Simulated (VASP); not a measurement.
# Si4I in VASP: a series of runs

Runs on Si4I. Level: PBE. Tasks: work function.

Everything below comes from runs of VASP 6.6.1. Logs are shortened: lines on timing, memory, paths and dates and some standing lists are left out, and cuts for length are marked.

### Step 1. The slab as given

The cell holds a slab with vacuum, 10 atoms: a = 3.867 Å, b = 3.867 Å, c = 37.181 Å, α = 90.00°, β = 90.00°, γ = 120.00°.

The cell was built by a generator and needn't be a form met in nature.

### Step 2. Work function, PBE

INCAR reads:

```
SYSTEM = Si4I
PREC     = Accurate       ! precision mode
ENCUT    = 520            ! plane-wave cutoff, eV
EDIFF    = 1E-6           ! SCF threshold, eV
ISMEAR   = 0              ! smearing method
SIGMA    = 0.03           ! smearing width, eV
LREAL    = .False.        ! projectors in reciprocal space
LASPH    = .True.         ! aspherical terms in the spheres
NELM     = 60             ! most SCF steps
ALGO     = Normal         ! electronic algorithm
ISIF     = 2              ! what is computed and relaxed
LWAVE    = .False.        ! write WAVECAR
LCHARG   = .True.         ! write CHGCAR
LDIPOL   = .True.       
IDIPOL   = 3            
DIPOL    = 0.5 0.5 0.500
GGA      = PE             ! functional
LVHAR    = .True.       
LVACPOTAV= .True.       
KPAR     = 4
```

KPOINTS reads:

```
regular mesh
0
Gamma
  8 8 1
  0 0 0
```

POSCAR reads:

```
Si4I                                    
1.0
    3.8668983000      0.0000000000      0.0000000000
   -1.9334491000      3.3488322000      0.0000000000
    0.0000000000      0.0000000000     37.1812019600
  Si              I             
     8     2
Direct
     0.0000000000000000    1.0000000000000000    0.3624400470270110
     0.6666669999999968    0.3333330000000032    0.3831379775687951
     0.6666669999999968    0.3333330000000032    0.4468874280895110
     0.3333330000000032    0.6666669999999968    0.4681520102678419
     0.3333330000000032    0.6666669999999968    0.5318506897321612
     0.0000000000000000    0.0000000000000000    0.5531152819104930
     1.0000000000000000    0.0000000000000000    0.6168620224312049
     0.6666669999999968    0.3333330000000032    0.6375599529729890
     0.6666669999999968    0.3333330000000032    0.7038407875689904
     1.0000000000000000    0.0000000000000000    0.2961592124310096
```

Potentials or basis: VASP PAW PBE potentials, release 64 (Si, I).

Run with:

```
$ cat potpaw_PBE.64/Si/POTCAR potpaw_PBE.64/I/POTCAR > POTCAR
$ mpirun -np 4 vasp_std > vasp.out
```

OUTCAR:

```text
SYSTEM = Si4I
   PREC = Accurate
   ENCUT = 520
   EDIFF = 1E-6
   ISMEAR = 0
   LREAL = .False.
   LASPH = .True.
   NELM = 60
   ISIF = 2
   GGA = PE

 ion  position               nearest neighbor table
   1  0.000  0.000  0.362-   2 2.36   2 2.36   2 2.36  10 2.46
   2  0.667  0.333  0.383-   1 2.36   1 2.36   1 2.36   3 2.37
   3  0.667  0.333  0.447-   4 2.37   4 2.37   4 2.37   2 2.37
   4  0.333  0.667  0.468-   5 2.37   3 2.37   3 2.37   3 2.37
   5  0.333  0.667  0.532-   4 2.37   6 2.37   6 2.37   6 2.37
   6  0.000  0.000  0.553-   5 2.37   5 2.37   5 2.37   7 2.37
   7  0.000  0.000  0.617-   8 2.36   8 2.36   8 2.36   6 2.37
   8  0.667  0.333  0.638-   7 2.36   7 2.36   7 2.36   9 2.46
   9  0.667  0.333  0.704-   8 2.46
  10  0.000  0.000  0.296-   1 2.46

  LATTYP: Found a hexagonal cell.
 ALAT       =     3.8668983000
 C/A-ratio  =     9.6152520898

  Lattice vectors:

 A1 = (   3.8668983000,   0.0000000000,   0.0000000000)
 A2 = (  -1.9334491000,   3.3488322000,   0.0000000000)
 A3 = (   0.0000000000,   0.0000000000,  37.1812019600)

Analysis of symmetry for initial positions (statically):
=====================================================================
 Subroutine PRICEL returns:
 Original cell was already a primitive cell.

 Routine SETGRP: Setting up the symmetry group for a
 hexagonal supercell.

 Subroutine GETGRP returns: Found 12 space group operations
 (whereof  6 operations were pure point group operations)
 out of a pool of 24 trial point group operations.

The static configuration has the point symmetry C_3v.
 The point group associated with its full space group is D_3d.

Analysis of symmetry for dynamics (positions and initial velocities):
=====================================================================
 Subroutine PRICEL returns:
 Original cell was already a primitive cell.

 Routine SETGRP: Setting up the symmetry group for a
 hexagonal supercell.

 Subroutine GETGRP returns: Found 12 space group operations
 (whereof  6 operations were pure point group operations)
 out of a pool of 24 trial point group operations.

The dynamic configuration has the point symmetry C_3v.
 The point group associated with its full space group is D_3d.

 Subroutine INISYM returns: Found 12 space group operations
 (whereof  6 operations are pure point group operations),
 and found     1 'primitive' translations

----------------------------------------------------------------------------------------

                                     Primitive cell

  volume of cell :     481.4815

  direct lattice vectors                    reciprocal lattice vectors
     3.866898300  0.000000000  0.000000000     0.258605198  0.149305775  0.000000000
    -1.933449100  3.348832200  0.000000000     0.000000000  0.298611558  0.000000000
     0.000000000  0.000000000 37.181201960     0.000000000  0.000000000  0.026895311

  length of vectors
     3.866898300  3.866898308 37.181201960     0.298611558  0.298611558  0.026895311

  position of ions in fractional coordinates (direct lattice)
     0.000000000  0.000000000  0.362440047
     0.666667000  0.333333000  0.383137978
     0.666667000  0.333333000  0.446887428
     0.333333000  0.666667000  0.468152010
     0.333333000  0.666667000  0.531850690
     0.000000000  0.000000000  0.553115282
     0.000000000  0.000000000  0.616862022
     0.666667000  0.333333000  0.637559953
     0.666667000  0.333333000  0.703840788
     0.000000000  0.000000000  0.296159212

  ion indices of the primitive-cell ions
   primitive index   ion index
                 1           1
                 2           2
                 3           3
                 4           4
                 5           5
                 6           6
                 7           7
                 8           8
                 9           9
                10          10

----------------------------------------------------------------------------------------

 KPOINTS: regular mesh

Automatic generation of k-mesh.
 Grid dimensions read from file:
 generate k-points for:    8    8    1

 Generating k-lattice:

  Cartesian coordinates                     Fractional coordinates (reciprocal lattice)
     0.032325650  0.018663222  0.000000000     0.125000000  0.000000000  0.000000000
     0.000000000  0.037326445  0.000000000     0.000000000  0.125000000  0.000000000
     0.000000000  0.000000000  0.026895311     0.000000000  0.000000000  1.000000000

  Length of vectors
     0.037326445  0.037326445  0.026895311

  Shift w.r.t. Gamma in fractional coordinates (k-lattice)
     0.000000000  0.000000000  0.000000000

 Subroutine IBZKPT returns following result:
 ===========================================

 Found     10 irreducible k-points:

 Following reciprocal coordinates:
            Coordinates               Weight
  0.000000  0.000000  0.000000      1.000000
  0.125000 -0.000000  0.000000      6.000000
  0.250000 -0.000000  0.000000      6.000000
  0.375000 -0.000000  0.000000      6.000000
  0.500000 -0.000000  0.000000      3.000000
  0.125000  0.125000  0.000000      6.000000
  0.250000  0.125000  0.000000     12.000000
  0.375000  0.125000  0.000000     12.000000
  0.250000  0.250000  0.000000      6.000000
  0.375000  0.250000  0.000000      6.000000
   k-points           NKPTS =     10   k-points in BZ     NKDIM =     10   number of bands    NBANDS=     29
   number of dos      NEDOS =    301   number of ions     NIONS =     10
   total plane-waves  NPLWV = 252000
   dimension x,y,z NGX =    30 NGY =   30 NGZ =  280
   dimension x,y,z NGXF=    60 NGYF=   60 NGZF=  560
   ions per type =               8   2
   NGX,Y,Z   is equivalent  to a cutoff of  12.90, 12.90, 12.52 a.u.
   NGXF,Y,Z  is equivalent  to a cutoff of  25.80, 25.80, 25.04 a.u.
 SYSTEM =  Si4I
   PREC   = accura    normal or accurate (medium, high low for compatibility)
   ISTART =      0    job   : 0-new  1-cont  2-samecut
   ICHARG =      2    charge: 1-file 2-atom 10-const
   ISPIN  =      1    spin polarized calculation?
   LNONCOLLINEAR =      F non collinear calculations
   LSORBIT =      F    spin-orbit coupling
   LASPH  =      T    aspherical Exc in radial PAW
   ENCUT  =  520.0 eV  38.22 Ry    6.18 a.u.   7.19  7.19 69.13*2*pi/ulx,y,z
   NELM   =     60;   NELMIN=  2; NELMDL= -5     # of ELM steps
   EDIFF  = 0.1E-05   stopping-criterion for ELM
   LREAL  =      F    real-space projection
   EDIFFG = 0.1E-04   stopping-criterion for IOM
   NSW    =      0    number of steps for IOM
   IBRION =     -1    ionic relax: 0-MD 1-quasi-New 2-CG
   NFREE  =      0    steps in history (QN), initial steepest desc. (CG)
   ISIF   =      2    stress and relaxation
   ISYM   =      2    0-nonsym 1-usesym 2-fastsym
   POTIM  = 0.5000    time-step for ionic-motion
   TEBEG  =    0.0;   TEEND  =   0.0 temperature during run
   PSTRESS=    0.0 pullay stress
   NELECT =      46.0000    total number of electrons
   NUPDOWN=      -1.0000    fix difference up-down
   EMIN   =  10.00;   EMAX   =-10.00  energy-range for DOS
   EFERMI =   0.00;   METHOD = LEGACY
   ISMEAR =     0;   SIGMA  =   0.03  broadening in eV -4-tet -1-fermi 0-gaus
   EFERMI_NEDOS =   21; number of points for ismear=-14 and -15
   IALGO  =     38    algorithm
   IMIX   =      4    mixing-type and parameters
     AMIX     =   0.40;   BMIX     =  1.00
     AMIX_MAG =   1.60;   BMIX_MAG =  1.00
  volume/ion in A,a.u.               =      48.15       324.92
  Fermi-wavevector in a.u.,A,eV,Ry     =   0.748401  1.414272  7.620675  0.560104
  Thomas-Fermi vector in A             =   1.844680
   LORBIT       =      0    0 simple, 1 ext, 2 COOP (PROOUT), +10 PAW based schemes
   GGA     = PE    functional components
   LHFCALC =     F    Hartree Fock is set to
   AEXX    =    0.0000 exact exchange contribution
   IVDW    =     0    specifies the selected vdW correction
   LEPSILON=     F    determine dielectric tensor
   LRPA    =     F    only Hartree local field effects (RPA)
 non-spin polarized calculation
 Gauss-broadening in eV      SIGMA  =   0.03
  energy-cutoff  :      520.00
  volume of cell :      481.48
 maximum number of plane-waves:     13007
 NGX is ok and might be reduce to    30
   NGX = 15   NGY = 15   NGZ =139

 number of electron      46.0000001 magnetization

 dipolmoment           0.000000      0.000000     -0.000847 electrons x Angstroem

 Free energy of the ion-electron system (eV)
  ---------------------------------------------------
  ext. energy  EPLUGINS =         0.00000000
  ---------------------------------------------------
  free energy    TOTEN  =       -46.76713310 eV

  energy without entropy =      -46.76713310  energy(sigma->0) =      -46.76713310

 E-fermi :   0.5980     XC(G=0):  -4.7684

 val. band max:        0.4445892087   @ k =   0.0000   0.0000   0.0000
 cond. band min:       0.8597781600   @ k =   0.5000  -0.0000   0.0000
 fundamental gap:      0.4151889513
 Fermi energy:         0.5980042066

 k-point     1 :       0.0000    0.0000    0.0000
  band No.  band energies     occupation
      1     -12.9472      2.00000
      2     -12.9353      2.00000
      3     -11.6177      2.00000
      4     -11.0758      2.00000
      5     -10.3573      2.00000
      6      -9.7501      2.00000
[... 21 lines left out ...]
     28       2.7164      0.00000
     29       2.8468      0.00000

 k-point     2 :       0.1250   -0.0000    0.0000
  band No.  band energies     occupation
      1     -12.8517      2.00000
      2     -12.8398      2.00000
      3     -11.4439      2.00000
      4     -10.9087      2.00000
      5     -10.1926      2.00000
      6      -9.5782      2.00000
[... 248 lines left out ...]
 k-point    10 :       0.3750    0.2500    0.0000
  band No.  band energies     occupation
      1     -12.1202      2.00000
      2     -12.1084      2.00000
      3      -8.9555      2.00000
      4      -8.7606      2.00000
      5      -8.4384      2.00000
      6      -7.5922      2.00000
[... 21 lines left out ...]
     28       3.1791      0.00000
     29       4.0098      0.00000

------------------------ aborting loop because EDIFF is reached ----------------------------------------

 vacuum level on the upper side and lower side of the slab       (xc-potential included)        -0.137        -0.127

  FORCE on cell =-STRESS in cart. coord.  units (eV):
  Direction    XX          YY          ZZ          XY          YZ          ZX
  --------------------------------------------------------------------------------------
  -------------------------------------------------------------------------------------
  Total        3.6897894      3.6897895     -0.1410397      0.0000001      0.0000000     -0.0000000
  in kB       12.2781406     12.2781409     -0.4693237      0.0000002      0.0000000     -0.0000000
  external PRESSURE =       8.0289859 kB  Pullay stress =       0.0000000 kB

 VOLUME and BASIS-vectors are now :
 -----------------------------------------------------------------------------
  energy-cutoff  :      520.00
  volume of cell :      481.48
      direct lattice vectors                 reciprocal lattice vectors
     3.866898300  0.000000000  0.000000000     0.258605198  0.149305775  0.000000000
    -1.933449100  3.348832200  0.000000000     0.000000000  0.298611558  0.000000000
     0.000000000  0.000000000 37.181201960     0.000000000  0.000000000  0.026895311

 POSITION                                       TOTAL-FORCE (eV/Angst)
 -----------------------------------------------------------------------------------
      0.00000      0.00000     13.47596        -0.000000      0.000000      0.002833
      1.93345      1.11628     14.24553         0.000000      0.000000      0.000651
      1.93345      1.11628     16.61581        -0.000000      0.000000      0.002548
     -0.00000      2.23256     17.40645        -0.000000     -0.000000      0.000769
     -0.00000      2.23256     19.77485        -0.000000      0.000000     -0.000769
      0.00000      0.00000     20.56549         0.000000     -0.000000     -0.002548
      0.00000      0.00000     22.93567        -0.000000     -0.000000     -0.000651
      1.93345      1.11628     23.70525         0.000000     -0.000000     -0.002833
      1.93345      1.11628     26.16965         0.000000      0.000000     -0.004728
      0.00000      0.00000     11.01156        -0.000000     -0.000000      0.004728
 -----------------------------------------------------------------------------------
    total drift:                               -0.001156      0.000668     -0.039866

  FREE ENERGIE OF THE ION-ELECTRON SYSTEM (eV)
  ---------------------------------------------------
  free  energy   TOTEN  =       -46.7671331029 eV

  energy  without entropy=      -46.7671331029  energy(sigma->0) =      -46.76713310

 vacuum level on the upper side and lower side of the slab         4.926         4.938
```

Wall time 3 min (4 MPI ranks of Intel Xeon Platinum 8375C at 2.90GHz (Ice Lake), shared host); peak memory 0.6 GiB.

Results:

| Property | Result |
| --- | --- |
| Free energy | -46.7671 eV |
| Largest force | 0.005 eV/Å |
| Band gap on the k mesh | 0.42 eV, indirect (least direct gap 1.08 eV) |
| Ionisation potential of the upper face | 4.48 eV |

Forces in eV/Å, atoms in the order of the input:
```
Si   0.000  0.000  0.003
Si   0.000  0.000  0.001
Si   0.000  0.000  0.003
Si   0.000  0.000  0.001
Si   0.000  0.000 -0.001
Si   0.000  0.000 -0.003
Si   0.000  0.000 -0.001
Si   0.000  0.000 -0.003
I    0.000  0.000 -0.005
I    0.000  0.000  0.005
```

Levels at points of the mesh, in eV from the valence-band top:
| k point | band 20 | band 21 | band 22 | band 23 | band 24 | band 25 | band 26 | band 27 |
| --- | --- | --- | --- | --- | --- | --- | --- | --- |
| (0.00, 0.00, 0.00) | -0.07 | -0.07 | 0.00 | 0.00 | 1.08 | 1.25 | 1.62 | 1.73 |
| (0.50, 0.00, 0.00) | -2.10 | -1.99 | -0.90 | -0.86 | 0.42 | 0.72 | 0.85 | 1.32 |

Caveat: spin-orbit coupling is left out, which moves the levels of the heavy elements.

(Continued in part 2 of 2.)
